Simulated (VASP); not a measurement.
# Al3InN4 (Pmn2_1) in VASP: further runs

Runs on Al3InN4. Level: PBE. Tasks: equation of state.

All numbers are computed with VASP 6.6.1; they aren't measurements. Logs are shortened: lines on timing, memory, paths and dates and some standing lists are left out, and cuts for length are marked.

## (1) The crystal as given

It takes space group Pmn2_1 (No. 31, orthorhombic). Conventional cell: a = 6.464 Å, b = 5.587 Å, c = 5.224 Å, α = 90.00°, β = 90.00°, γ = 90.00°. Al (site symmetry m) is surrounded by 4 N at 1.89 to 1.93 Å. Al (site symmetry 1) is surrounded by 4 N at 1.90 to 1.94 Å. Around In (site symmetry m) lie 4 N at 2.15 to 2.21 Å. Around N (site symmetry m) lie 3 Al at 1.91 to 1.92 Å and 1 In at 2.16 Å. N (site symmetry 1) has 3 Al at 1.89 to 1.91 Å and 1 In at 2.15 Å as nearest neighbours. N (site symmetry m) is surrounded by 3 Al at 1.93 to 1.94 Å and 1 In at 2.21 Å.

The cell was built by a generator and needn't be a form met in nature.

## (2) Equation of state, PBE, 11.79 Å³/atom

The input, INCAR:

```
SYSTEM = Al3InN4
PREC     = Accurate       ! precision mode
ENCUT    = 520            ! plane-wave cutoff, eV
EDIFF    = 1E-6           ! SCF threshold, eV
ISMEAR   = 0              ! smearing method
SIGMA    = 0.03           ! smearing width, eV
LREAL    = .FALSE.        ! projectors in reciprocal space
LASPH    = .TRUE.         ! aspherical terms in the spheres
NELM     = 100            ! most SCF steps
ALGO     = Normal         ! electronic algorithm
ISIF     = 4              ! what is computed and relaxed
LWAVE    = .FALSE.        ! write WAVECAR
LCHARG   = .FALSE.        ! write CHGCAR
GGA      = PE             ! functional
IBRION   = 2              ! ionic algorithm
NSW      = 30             ! ionic steps
EDIFFG   = -0.02          ! ionic threshold
KPAR     = 4
```

The input, KPOINTS:

```
Automatic mesh
0
G
  4 6 6
  0 0 0
```

The input, POSCAR:

```
Al3InN4
1.0
    6.4642400000      0.0000000000      0.0000000000
    0.0000000000      5.5874300000      0.0000000000
    0.0000000000      0.0000000000      5.2239400000
Al In N
6 2 8
Direct
    0.0000000000      0.1789870000      0.5000080000
    0.2493830000      0.6624470000      0.4998300000
    0.7506170000      0.6624470000      0.4998300000
    0.5000000000      0.8210130000      0.0000080000
    0.7493830000      0.3375530000      0.9998300000
    0.2506170000      0.3375530000      0.9998300000
    0.5000000000      0.1637770000      0.4972890000
    0.0000000000      0.8362230000      0.9972890000
    0.0000000000      0.2034340000      0.8655040000
    0.2721030000      0.6520880000      0.8640410000
    0.7278970000      0.6520880000      0.8640410000
    0.0000000000      0.8420590000      0.4194130000
    0.5000000000      0.7965660000      0.3655040000
    0.7721030000      0.3479120000      0.3640410000
    0.2278970000      0.3479120000      0.3640410000
    0.5000000000      0.1579410000      0.9194130000
```

Potentials or basis: VASP PAW PBE potentials, release 64 (Al, In_d, N).

Command:

```bash
$ cat potpaw_PBE.64/Al/POTCAR potpaw_PBE.64/In_d/POTCAR potpaw_PBE.64/N/POTCAR > POTCAR
$ mpirun -np 4 vasp_std > vasp.out
```

OUTCAR:

```text
SYSTEM = Al3InN4
   PREC = Accurate
   ENCUT = 520
   EDIFF = 1E-6
   ISMEAR = 0
   LREAL = .FALSE.
   LASPH = .TRUE.
   NELM = 100
   ISIF = 4
   GGA = PE
   IBRION = 2
   NSW = 30
   EDIFFG = -0.02

 ion  position               nearest neighbor table
   1  0.000  0.179  0.500-  14 1.89  15 1.89   9 1.91  12 1.93   2 3.15   3 3.15   5 3.20   6 3.20
                             5 3.20   6 3.20   8 3.23   7 3.23   7 3.23   8 3.25   3 3.31   2 3.31
   2  0.249  0.662  0.500-  15 1.90  10 1.91  13 1.92  12 1.94   1 3.15   6 3.18   6 3.18   4 3.20
                             4 3.20   8 3.21   7 3.22   3 3.22   8 3.23   7 3.24   3 3.24   1 3.31
   3  0.751  0.662  0.500-  14 1.90  11 1.91  13 1.92  12 1.94   1 3.15   5 3.18   5 3.18   4 3.20
                             4 3.20   8 3.21   7 3.22   2 3.22   8 3.23   7 3.24   2 3.24   1 3.31
   4  0.500  0.821  0.000-  10 1.89  11 1.89  13 1.91  16 1.93   5 3.15   6 3.15   2 3.20   3 3.20
                             2 3.20   3 3.20   7 3.23   8 3.23   8 3.23   7 3.25   5 3.31   6 3.31
   5  0.749  0.338  1.000-  11 1.90  14 1.91   9 1.92  16 1.94   4 3.15   3 3.18   3 3.18   1 3.20
                             1 3.20   7 3.21   8 3.22   6 3.22   7 3.23   8 3.24   6 3.24   4 3.31
   6  0.251  0.338  1.000-  10 1.90  15 1.91   9 1.92  16 1.94   4 3.15   2 3.18   2 3.18   1 3.20
                             1 3.20   7 3.21   8 3.22   5 3.22   7 3.23   8 3.24   5 3.24   4 3.31
   7  0.500  0.164  0.497-  14 2.15  15 2.15  13 2.16  16 2.21   5 3.21   6 3.21   2 3.22   3 3.22
                             4 3.23   6 3.23   5 3.23   1 3.23   1 3.23   3 3.24   2 3.24   4 3.25
   8  0.000  0.836  0.997-  10 2.15  11 2.15   9 2.16  12 2.21   2 3.21   3 3.21   5 3.22   6 3.22
                             1 3.23   3 3.23   2 3.23   4 3.23   4 3.23   6 3.24   5 3.24   1 3.25
   9  0.000  0.203  0.866-   1 1.91   5 1.92   6 1.92   8 2.16
  10  0.272  0.652  0.864-   4 1.89   6 1.90   2 1.91   8 2.15
  11  0.728  0.652  0.864-   4 1.89   5 1.90   3 1.91   8 2.15
  12  0.000  0.842  0.419-   1 1.93   2 1.94   3 1.94   8 2.21
  13  0.500  0.797  0.366-   4 1.91   3 1.92   2 1.92   7 2.16
  14  0.772  0.348  0.364-   1 1.89   3 1.90   5 1.91   7 2.15
  15  0.228  0.348  0.364-   1 1.89   2 1.90   6 1.91   7 2.15
  16  0.500  0.158  0.919-   4 1.93   5 1.94   6 1.94   7 2.21

  LATTYP: Found a simple orthorhombic cell.
 ALAT       =     5.2239400000
 B/A-ratio  =     1.0695815802
 C/A-ratio  =     1.2374261573

  Lattice vectors:

 A1 = (   0.0000000000,   0.0000000000,  -5.2239400000)
 A2 = (   0.0000000000,   5.5874300000,   0.0000000000)
 A3 = (   6.4642400000,   0.0000000000,   0.0000000000)

Analysis of symmetry for initial positions (statically):
=====================================================================
 Subroutine PRICEL returns:
 Original cell was already a primitive cell.
[... 166 lines left out ...]
   EFERMI =   0.00;   METHOD = LEGACY
   ISMEAR =     0;   SIGMA  =   0.03  broadening in eV -4-tet -1-fermi 0-gaus
   EFERMI_NEDOS =   21; number of points for ismear=-14 and -15
   IALGO  =     38    algorithm
   IMIX   =      4    mixing-type and parameters
     AMIX     =   0.40;   BMIX     =  1.00
     AMIX_MAG =   1.60;   BMIX_MAG =  1.00
  volume/ion in A,a.u.               =      11.79        79.58
  Fermi-wavevector in a.u.,A,eV,Ry     =   1.250044  2.362241 21.260604  1.562610
  Thomas-Fermi vector in A             =   2.384057
   LORBIT       =      0    0 simple, 1 ext, 2 COOP (PROOUT), +10 PAW based schemes
   GGA     = PE    functional components
   LHFCALC =     F    Hartree Fock is set to
   AEXX    =    0.0000 exact exchange contribution
   IVDW    =     0    specifies the selected vdW correction
   LEPSILON=     F    determine dielectric tensor
   LRPA    =     F    only Hartree local field effects (RPA)
 conjugate gradient relaxation of ions
 non-spin polarized calculation
 Gauss-broadening in eV      SIGMA  =   0.03
  energy-cutoff  :      520.00
  volume of cell :      188.68
 maximum number of plane-waves:      5136
   NGX = 25   NGY = 21   NGZ = 19

 number of electron      83.9999995 magnetization

 Free energy of the ion-electron system (eV)
  ---------------------------------------------------
  ext. energy  EPLUGINS =         0.00000000
  ---------------------------------------------------
  free energy    TOTEN  =      -110.36145542 eV

  energy without entropy =     -110.36145542  energy(sigma->0) =     -110.36145542

 E-fermi :   6.1975     XC(G=0): -10.8474

 val. band max:        6.0434670641   @ k =   0.0000   0.0000   0.0000
 cond. band min:       8.5595823753   @ k =   0.0000   0.0000   0.0000
 fundamental gap:      2.5161153112
 Fermi energy:         6.1974967934

 k-point     1 :       0.0000    0.0000    0.0000
  band No.  band energies     occupation
      1      -8.7204      2.00000
      2      -7.8788      2.00000
      3      -7.7927      2.00000
      4      -7.7821      2.00000
      5      -7.5262      2.00000
      6      -7.5140      2.00000
[... 1285 lines left out ...]
     50      12.8733      0.00000
     51      13.5655      0.00000

 [... further k-points ...]

------------------------ aborting loop because EDIFF is reached ----------------------------------------

  FORCE on cell =-STRESS in cart. coord.  units (eV):
  Direction    XX          YY          ZZ          XY          YZ          ZX
  --------------------------------------------------------------------------------------
  -------------------------------------------------------------------------------------
  Total       -0.0081392      0.0083655     -0.0431640      0.0000000      0.0000000      0.0000000
  in kB       -0.0691135      0.0710354     -0.3665254      0.0000000      0.0000000      0.0000000
  external PRESSURE =      -0.1215345 kB  Pullay stress =       0.0000000 kB

 VOLUME and BASIS-vectors are now :
 -----------------------------------------------------------------------------
  energy-cutoff  :      520.00
  volume of cell :      188.68
      direct lattice vectors                 reciprocal lattice vectors
     6.464240000  0.000000000  0.000000000     0.154697227  0.000000000  0.000000000
     0.000000000  5.587430000  0.000000000     0.000000000  0.178973159  0.000000000
     0.000000000  0.000000000  5.223940000     0.000000000  0.000000000  0.191426395

 POSITION                                       TOTAL-FORCE (eV/Angst)
 -----------------------------------------------------------------------------------
      0.00000      1.00008      2.61201         0.000000      0.009683      0.000755
      1.61207      3.70138      2.61108        -0.000606      0.002220     -0.003351
      4.85217      3.70138      2.61108         0.000606      0.002220     -0.003351
      3.23212      4.58735      0.00004         0.000000     -0.009683      0.000755
      4.84419      1.88605      5.22305        -0.000606     -0.002220     -0.003351
      1.62005      1.88605      5.22305         0.000606     -0.002220     -0.003351
[... 8 lines left out ...]
      1.47318      1.94393      1.90173         0.003996     -0.002118      0.000986
      3.23212      0.88248      4.80296         0.000000      0.001586     -0.002603
 -----------------------------------------------------------------------------------
    total drift:                                0.000000      0.000000      0.002997

  FREE ENERGIE OF THE ION-ELECTRON SYSTEM (eV)
  ---------------------------------------------------
  free  energy   TOTEN  =      -110.3614554226 eV

  energy  without entropy=     -110.3614554226  energy(sigma->0) =     -110.36145542

 reached required accuracy - stopping structural energy minimisation
```

OSZICAR:

```text
N       E                     dE             d eps       ncg     rms          rms(c)
DAV:   1     0.866066600065E+03    0.86607E+03   -0.37241E+04  4896   0.179E+03
DAV:   2     0.479078950031E+02   -0.81816E+03   -0.77630E+03  5319   0.462E+02
DAV:   3    -0.118889550636E+03   -0.16680E+03   -0.16160E+03  6024   0.199E+02
DAV:   4    -0.129649778168E+03   -0.10760E+02   -0.10693E+02  6672   0.548E+01
DAV:   5    -0.129940377694E+03   -0.29060E+00   -0.28997E+00  6320   0.914E+00    0.257E+01
DAV:   6    -0.110120949633E+03    0.19819E+02   -0.87594E+01  7872   0.659E+01    0.191E+01
DAV:   7    -0.110467669265E+03   -0.34672E+00   -0.58987E+00  5456   0.122E+01    0.615E+00
DAV:   8    -0.110390683592E+03    0.76986E-01   -0.30423E-01  7199   0.410E+00    0.447E+00
DAV:   9    -0.110359573414E+03    0.31110E-01   -0.10905E-01  7560   0.281E+00    0.523E-01
DAV:  10    -0.110360218327E+03   -0.64491E-03   -0.13668E-02  5957   0.654E-01    0.453E-01
DAV:  11    -0.110361300019E+03   -0.10817E-02   -0.52884E-03  6848   0.354E-01    0.218E-01
DAV:  12    -0.110361354192E+03   -0.54173E-04   -0.12162E-03  7390   0.232E-01    0.110E-01
DAV:  13    -0.110361451284E+03   -0.97092E-04   -0.27938E-04  5869   0.104E-01    0.233E-02
DAV:  14    -0.110361458852E+03   -0.75681E-05   -0.77092E-05  6641   0.429E-02    0.210E-02
DAV:  15    -0.110361455714E+03    0.31379E-05   -0.11725E-05  5781   0.209E-02    0.104E-02
DAV:  16    -0.110361455354E+03    0.36027E-06   -0.11936E-05  6345   0.158E-02    0.705E-03
DAV:  17    -0.110361455423E+03   -0.68673E-07   -0.83011E-07  2967   0.553E-03
   1 F= -.11036146E+03 E0= -.11036146E+03  d E =-.110361E+03
```

It took 56 s on 4 MPI ranks of Intel Xeon 6975P-C (Granite Rapids), shared host; peak memory 0.51 GiB.

Results:

* Free energy: -110.3615 eV
* Pressure: 0.0 GPa
* Largest force: 0.010 eV/Å
* Band gap on the k mesh: 2.52 eV, direct

Caveat: spin-orbit coupling is left out, which moves the levels of the heavy elements.

## (3) Equation of state, PBE, 11.44 Å³/atom (volume scaled by 0.97)

INCAR is that of step 2.

KPOINTS is that of step 2.

Changes to POSCAR since step 2:

```diff
@@ -2,5 +2,5 @@
 1.0
-    6.4642400000      0.0000000000      0.0000000000
-    0.0000000000      5.5874300000      0.0000000000
-    0.0000000000      0.0000000000      5.2239400000
+    6.3989401819      0.0000000000      0.0000000000
+    0.0000000000      5.5309874542      0.0000000000
+    0.0000000000      0.0000000000      5.1711693214
 Al In N
```

Potentials or basis: VASP PAW PBE potentials, release 64 (Al, In_d, N).

Command:

```bash
$ cat potpaw_PBE.64/Al/POTCAR potpaw_PBE.64/In_d/POTCAR potpaw_PBE.64/N/POTCAR > POTCAR
$ mpirun -np 4 vasp_std > vasp.out
```

Wall time 92 s (4 MPI ranks of Intel Xeon 6975P-C (Granite Rapids), shared host); peak memory 0.52 GiB.

Results (log left out):

```
Free energy            : -110.2612 eV
Pressure               : 5.6 GPa
Largest force          : 0.017 eV/Å
Band gap on the k mesh : 2.70 eV, direct
```

Caveat: spin-orbit coupling is left out, which moves the levels of the heavy elements.

## (4) Equation of state, PBE, 12.15 Å³/atom (volume scaled by 1.03)

INCAR is that of step 3.

KPOINTS is that of step 3.

Changes to POSCAR since step 3:

```diff
@@ -2,5 +2,5 @@
 1.0
-    6.3989401819      0.0000000000      0.0000000000
-    0.0000000000      5.5309874542      0.0000000000
-    0.0000000000      0.0000000000      5.1711693214
+    6.5282465389      0.0000000000      0.0000000000
+    0.0000000000      5.6427546871      0.0000000000
+    0.0000000000      0.0000000000      5.2756655422
 Al In N
```

Command:

```bash
$ cat potpaw_PBE.64/Al/POTCAR potpaw_PBE.64/In_d/POTCAR potpaw_PBE.64/N/POTCAR > POTCAR
$ mpirun -np 4 vasp_std > vasp.out
```

It took 99 s on 4 MPI ranks of Intel Xeon 6975P-C (Granite Rapids), shared host; peak memory 0.54 GiB.

The run converged. Its results:

```
Free energy            : -110.2765 eV
Pressure               : -4.9 GPa
Largest force          : 0.012 eV/Å
Band gap on the k mesh : 2.34 eV, direct
```

Caveat: spin-orbit coupling is left out, which moves the levels of the heavy elements.

## (5) Equation of state, PBE, 11.08 Å³/atom (volume scaled by 0.94)

INCAR is that of step 4.

KPOINTS is that of step 4.

Changes to POSCAR since step 4:

```diff
@@ -2,5 +2,5 @@
 1.0
-    6.5282465389      0.0000000000      0.0000000000
-    0.0000000000      5.6427546871      0.0000000000
-    0.0000000000      0.0000000000      5.2756655422
+    6.3322797074      0.0000000000      0.0000000000
+    0.0000000000      5.4733688114      0.0000000000
+    0.0000000000      0.0000000000      5.1172990568
 Al In N
```

Command:

```bash
$ cat potpaw_PBE.64/Al/POTCAR potpaw_PBE.64/In_d/POTCAR potpaw_PBE.64/N/POTCAR > POTCAR
$ mpirun -np 4 vasp_std > vasp.out
```

Wall time 1.9 min (4 MPI ranks of Intel Xeon 6975P-C (Granite Rapids), shared host); peak memory 0.51 GiB.

The run converged. Its results:

| Item | Value |
| --- | --- |
| Free energy | -109.9453 eV |
| Pressure | 12.2 GPa |
| Largest force | 0.018 eV/Å |
| Band gap on the k mesh | 2.90 eV, direct |

Caveat: spin-orbit coupling is left out, which moves the levels of the heavy elements.

## (6) Equation of state, PBE, 12.50 Å³/atom (volume scaled by 1.06)

INCAR is that of step 5.

KPOINTS is that of step 5.

Changes to POSCAR since step 5:

```diff
@@ -2,5 +2,5 @@
 1.0
-    6.3322797074      0.0000000000      0.0000000000
-    0.0000000000      5.4733688114      0.0000000000
-    0.0000000000      0.0000000000      5.1172990568
+    6.5910219912      0.0000000000      0.0000000000
+    0.0000000000      5.6970152724      0.0000000000
+    0.0000000000      0.0000000000      5.3263962076
 Al In N
```

Potentials or basis: VASP PAW PBE potentials, release 64 (Al, In_d, N).

Command:

```bash
$ cat potpaw_PBE.64/Al/POTCAR potpaw_PBE.64/In_d/POTCAR potpaw_PBE.64/N/POTCAR > POTCAR
$ mpirun -np 4 vasp_std > vasp.out
```

It took 1.8 min on 4 MPI ranks of Intel Xeon 6975P-C (Granite Rapids), shared host; peak memory 0.54 GiB.

The run converged. Its results:

| Item | Value |
| --- | --- |
| Free energy | -110.0327 eV |
| Pressure | -9.0 GPa |
| Largest force | 0.020 eV/Å |
| Band gap on the k mesh | 2.17 eV, direct |

Caveat: spin-orbit coupling is left out, which moves the levels of the heavy elements.
